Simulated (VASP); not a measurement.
A periodic (001) film of GaN (zinc blende) under uniaxial in-plane strain, normal axis and ions relaxed with LDA. Gaps from mBJ in VASP (PAW), over mesh and path in the film cell's folded zone.

| strain (%) | gap (eV) |
|---|---|
| -1 | 3.017 |
| +1 | 2.978 |

Task: Take the line through the two rows and predict the gap at -2 %.

Result: The slope is -0.019 eV per cent, which gives 2.998 + (-0.019)(-2) = 3.04 eV. The run gave 2.99 eV, -0.05 eV from the line.

The compound is GaN in the zinc blende structure, a metastable form; wurtzite is the usual one.
